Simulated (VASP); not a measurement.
Consider the following.

```
AsB
1.0
    0.00000     2.38768     2.38768
    2.38768     0.00000     2.38768
    2.38768     2.38768     0.00000
B As
1 1
Cartesian
  0.00000   0.00000   0.00000
  1.19384   1.19384   1.19384
```

These are AM05 GGA, VASP's PBE PAW potentials (set 64) (plane waves; VASP) values and carry that method's errors. Settings: 520 eV cut-off, 10×10×10 Γ-centred mesh, Gaussian smearing of 0.050 eV, potentials B As.

**Question.** The job: BAs (zinc blende), 2 atoms, AM05, static run, 520 eV, 10×10×10 Γ-centred mesh. Roughly how much core time does it take on a busy server core?

**Answer.** About 10 core-seconds (one run on a shared machine, a rough figure). It had 47 irreducible k-points, 8 bands, up to 754 plane waves and 13 electronic steps.

The compound is BAs in the zinc blende structure. It was relaxed first.
